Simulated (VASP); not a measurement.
Level of theory: SCAN meta-GGA, VASP's PBE PAW potentials (set 64) (plane waves; VASP).

The input files of a VASP run:

KPOINTS:
```
Automatic
0
G
 6 6 6
0 0 0
```

### INCAR
```
# general
SYSTEM  = TlBr
PREC    = Accurate
ENCUT   = 400
LREAL   = .FALSE.
LASPH   = .TRUE.

# electronic loop
EDIFF   = 1E-6
NELM    = 100
ALGO    = Normal
LMAXMIX = 4
LMIXTAU = .TRUE.

# smearing
ISMEAR  = 0
SIGMA   = 0.05

# functional
METAGGA = SCAN

# ions
IBRION  = 2
NSW     = 60
ISIF    = 3
EDIFFG  = -0.01

# output
LWAVE   = .FALSE.
LCHARG  = .FALSE.
```

### POSCAR
```
TlBr
1
    3.9700000000     0.0000000000     0.0000000000
    0.0000000000     3.9700000000     0.0000000000
    0.0000000000     0.0000000000     3.9700000000
Tl Br
1 1
Direct
  0.0000000000   0.0000000000   0.0000000000
  0.5000000000   0.5000000000   0.5000000000
```

POTCAR, in this order: Tl_d Br (PBE.64 set). Program: vasp_std.

What VASP printed:

### OSZICAR
```
       N       E                     dE             d eps       ncg     rms          rms(c)
DAV:   1    -0.120775570728E+02   -0.12078E+02   -0.89144E+03   600   0.102E+03
DAV:   2    -0.961179061254E+02   -0.84040E+02   -0.82161E+02   722   0.225E+02
DAV:   3    -0.988167673396E+02   -0.26989E+01   -0.26959E+01   608   0.370E+01
DAV:   4    -0.988291995672E+02   -0.12432E-01   -0.12432E-01   650   0.311E+00
DAV:   5    -0.988293103291E+02   -0.11076E-03   -0.11076E-03   620   0.281E-01    0.261E+00
DAV:   6    -0.935170166966E+02    0.53123E+01   -0.28260E+00   560   0.167E+01    0.313E+00
DAV:   7    -0.934299055930E+02    0.87111E-01   -0.32133E-01   560   0.579E+00    0.139E+00
DAV:   8    -0.934675994453E+02   -0.37694E-01   -0.41087E-01   560   0.614E+00    0.595E-01
DAV:   9    -0.934625669482E+02    0.50325E-02   -0.20607E-01   560   0.516E+00    0.342E-01
DAV:  10    -0.934730977569E+02   -0.10531E-01   -0.49574E-02   560   0.196E+00    0.160E-01
DAV:  11    -0.934762582884E+02   -0.31605E-02   -0.15227E-02   560   0.137E+00    0.982E-02
DAV:  12    -0.934759196687E+02    0.33862E-03   -0.44273E-04   602   0.156E-01    0.813E-02
DAV:  13    -0.934767120985E+02   -0.79243E-03   -0.18251E-04   560   0.136E-01    0.851E-02
DAV:  14    -0.934771530825E+02   -0.44098E-03   -0.15981E-03   560   0.522E-01    0.126E-01
DAV:  15    -0.934780086983E+02   -0.85562E-03   -0.56271E-04   560   0.301E-01    0.177E-01
DAV:  16    -0.934781962668E+02   -0.18757E-03   -0.64381E-05   566   0.897E-02    0.198E-01
DAV:  17    -0.934782037808E+02   -0.75140E-05   -0.99431E-07   506   0.686E-03    0.203E-01
DAV:  18    -0.934782065713E+02   -0.27905E-05   -0.93225E-08   292   0.221E-03    0.205E-01
DAV:  19    -0.934781912232E+02    0.15348E-04   -0.16101E-05   584   0.330E-02    0.164E-01
DAV:  20    -0.934781927273E+02   -0.15040E-05   -0.55933E-05   572   0.629E-02    0.102E-01
DAV:  21    -0.934781901682E+02    0.25591E-05   -0.24562E-05   578   0.344E-02    0.658E-02
DAV:  22    -0.934781897287E+02    0.43950E-06   -0.82622E-06   572   0.209E-02
   1 F= -.93478190E+02 E0= -.93478190E+02  d E =-.934782E+02
       N       E                     dE             d eps       ncg     rms          rms(c)
DAV:   1    -0.934809685176E+02   -0.27783E-02   -0.54269E-02   560   0.200E+00    0.296E-01
DAV:   2    -0.934786478454E+02    0.23207E-02   -0.45160E-03   560   0.542E-01    0.101E-01
DAV:   3    -0.934782505153E+02    0.39733E-03   -0.17320E-03   560   0.412E-01    0.757E-02
DAV:   4    -0.934782528501E+02   -0.23348E-05   -0.29409E-04   560   0.236E-01    0.127E-02
DAV:   5    -0.934782984755E+02   -0.45625E-04   -0.22698E-04   560   0.210E-01    0.981E-03
DAV:   6    -0.934783231332E+02   -0.24658E-04   -0.20965E-05   560   0.644E-02    0.471E-03
DAV:   7    -0.934783263554E+02   -0.32222E-05   -0.62522E-06   560   0.293E-02    0.865E-04
DAV:   8    -0.934783270759E+02   -0.72044E-06   -0.29352E-06   560   0.229E-02
   2 F= -.93478327E+02 E0= -.93478327E+02  d E =-.137347E-03
```

**OUTCAR**
```
------------------------ aborting loop because EDIFF is reached ----------------------------------------
  FORCE on cell =-STRESS in cart. coord.  units (eV):
  Direction    XX          YY          ZZ          XY          YZ          ZX
  --------------------------------------------------------------------------------------
  Total        0.0132676      0.0132676      0.0132676     -0.0000000     -0.0000000      0.0000000
  in kB        0.3384122      0.3384122      0.3384122     -0.0000000     -0.0000000      0.0000000
  external PRESSURE =       0.3384122 kB  Pullay stress =       0.0000000 kB
  volume of cell :       62.81
      direct lattice vectors                 reciprocal lattice vectors
     3.975141980 -0.000000000 -0.000000000     0.251563342  0.000000000  0.000000000
    -0.000000000  3.975141980  0.000000000     0.000000000  0.251563342  0.000000000
    -0.000000000  0.000000000  3.975141980     0.000000000  0.000000000  0.251563342
 POSITION                                       TOTAL-FORCE (eV/Angst)
 -----------------------------------------------------------------------------------
      0.00000      0.00000      0.00000         0.000000      0.000000      0.000000
      1.98757      1.98757      1.98757        -0.000000      0.000000      0.000000
 -----------------------------------------------------------------------------------
    total drift:                               -0.000000      0.000000      0.000000
  FREE ENERGIE OF THE ION-ELECTRON SYSTEM (eV)
  ---------------------------------------------------
  free  energy   TOTEN  =       -93.4783270759 eV

  energy  without entropy=      -93.4783270759  energy(sigma->0) =      -93.47832708

 reached required accuracy - stopping structural energy minimisation
```
(Selected blocks of OUTCAR.)

### CONTCAR
```
TlBr
   1.00000000000000
     3.9751419796393579   -0.0000000000000000   -0.0000000000000000
    -0.0000000000000000    3.9751419796393579    0.0000000000000000
    -0.0000000000000000    0.0000000000000000    3.9751419796393579
  Tl              Br
     1     1
Direct
     0.0000000000000000    0.0000000000000000    0.0000000000000000
     0.5000000000000000    0.5000000000000000    0.5000000000000000
```

The structure comes from a measured TlBr entry (Pm-3m) of the Crystallography Open Database, whose conditions weren't checked. This run relaxes it. Symmetry was kept, so distortions that lower it aren't found.
